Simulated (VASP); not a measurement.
Method: PBEsol GGA, VASP's PBE PAW potentials (set 64) (plane waves; VASP).

VASP ran on this input.

INCAR:
```
SYSTEM = HgSe
PREC = Accurate; ENCUT = 500; LREAL = .False.
LASPH = .True.
EDIFF = 1E-6; NELM = 100; ALGO = Normal
LMAXMIX = 6
ISMEAR = 1; SIGMA = 0.1
GGA = PS
IBRION = 2; NSW = 40; ISIF = 3
EDIFFG = -0.02; PSTRESS = 200
LWAVE = .False.; LCHARG = .False.
```

File KPOINTS:
```
Regular mesh
0
gamma
11 11 11
0 0 0
```

**POSCAR**
```
HgSe
1.0
  0.0000000000   2.8539759117   2.8539759117
  2.8539759117   0.0000000000   2.8539759117
  2.8539759117   2.8539759117   0.0000000000
Hg Se
1 1
Cart
  5.7079518234   5.7079518234   5.7079518234
  1.4269879559   1.4269879559   1.4269879559
```

POTCAR, in this order: Hg Se (PBE.64 set). Program: vasp_std.

The resulting files:

**OUTCAR**
```
 ion  position               nearest neighbor table
   1  0.000  0.000  0.000-   2 2.47   2 2.47   2 2.47   2 2.47
   2  0.250  0.250  0.250-   1 2.47   1 2.47   1 2.47   1 2.47
  LATTYP: Found a face centered cubic cell.
 ALAT       =     5.7079518234
 Subroutine PRICEL returns:
 Original cell was already a primitive cell.
 Subroutine GETGRP returns: Found 24 space group operations
The static configuration has the point symmetry T_d .
The dynamic configuration has the point symmetry T_d .
 Subroutine INISYM returns: Found 24 space group operations
 Subroutine IBZKPT returns following result:
 Found     56 irreducible k-points:

 Following reciprocal coordinates:
            Coordinates               Weight
  0.000000  0.000000  0.000000      1.000000
  0.090909  0.000000  0.000000      8.000000
  0.181818  0.000000  0.000000      8.000000
  0.272727  0.000000  0.000000      8.000000
  0.363636  0.000000  0.000000      8.000000
  0.454545  0.000000  0.000000      8.000000
  0.090909  0.090909  0.000000      6.000000
  0.181818  0.090909  0.000000     24.000000
  0.272727  0.090909  0.000000     24.000000
...
```

### OSZICAR
```
       N       E                     dE             d eps       ncg     rms          rms(c)
DAV:   1     0.115865643381E+03    0.11587E+03   -0.87924E+03  1464   0.123E+03
DAV:   2    -0.339164385961E+00   -0.11620E+03   -0.11070E+03  1686   0.290E+02
DAV:   3    -0.457129343539E+01   -0.42321E+01   -0.42198E+01  1676   0.575E+01
DAV:   4    -0.459037120332E+01   -0.19078E-01   -0.19075E-01  1591   0.396E+00
DAV:   5    -0.459046403989E+01   -0.92837E-04   -0.92836E-04  1721   0.259E-01    0.134E+01
DAV:   6    -0.426020557857E+01    0.33026E+00   -0.65245E-01  1776   0.136E+01    0.946E+00
DAV:   7    -0.423862341754E+01    0.21582E-01   -0.21863E-01  1546   0.423E+00    0.295E+00
DAV:   8    -0.423474012020E+01    0.38833E-02   -0.36020E-02  1561   0.294E+00    0.296E-01
DAV:   9    -0.423441240424E+01    0.32772E-03   -0.29869E-03  1606   0.867E-01    0.108E-01
DAV:  10    -0.423440339983E+01    0.90044E-05   -0.13772E-04  1596   0.140E-01    0.283E-02
DAV:  11    -0.423440930969E+01   -0.59099E-05   -0.36448E-05  1556   0.846E-02    0.118E-02
DAV:  12    -0.423440731076E+01    0.19989E-05   -0.11361E-05  1641   0.579E-02    0.306E-03
DAV:  13    -0.423440743782E+01   -0.12706E-06   -0.91984E-07   803   0.821E-03
   1 F= 0.15692306E+01 E0= 0.15691747E+01  d E =0.156923E+01
```

### OUTCAR
```
------------------------ aborting loop because EDIFF is reached ----------------------------------------
  FORCE on cell =-STRESS in cart. coord.  units (eV):
  Direction    XX          YY          ZZ          XY          YZ          ZX
  --------------------------------------------------------------------------------------
  Total        5.7721523      5.7721523      5.7721523     -0.0000000      0.0000000     -0.0000000
  in kB      198.9149664    198.9149664    198.9149664     -0.0000000      0.0000000     -0.0000000
  external PRESSURE =      -1.0850336 kB  Pullay stress =     200.0000000 kB
  volume of cell :       46.49
      direct lattice vectors                 reciprocal lattice vectors
     0.000000000  2.853975912  2.853975912    -0.175194191  0.175194191  0.175194191
     2.853975912  0.000000000  2.853975912     0.175194191 -0.175194191  0.175194191
     2.853975912  2.853975912  0.000000000     0.175194191  0.175194191 -0.175194191
  FREE ENERGIE OF THE ION-ELECTRON SYSTEM (eV)
  ---------------------------------------------------
  free  energy   TOTEN  =        -4.2344074378 eV

  energy  without entropy=       -4.2345750917  energy(sigma->0) =       -4.23446332
  enthalpy is  TOTEN    =         1.5692306023 eV   P V=        5.8036380401

 reached required accuracy - stopping structural energy minimisation
```
(Selected blocks of OUTCAR.)

The structure was generated: HgSe was put into the zinc blende type (F-43m), which need not be its known phase. It was relaxed first under an external pressure of 20 GPa.
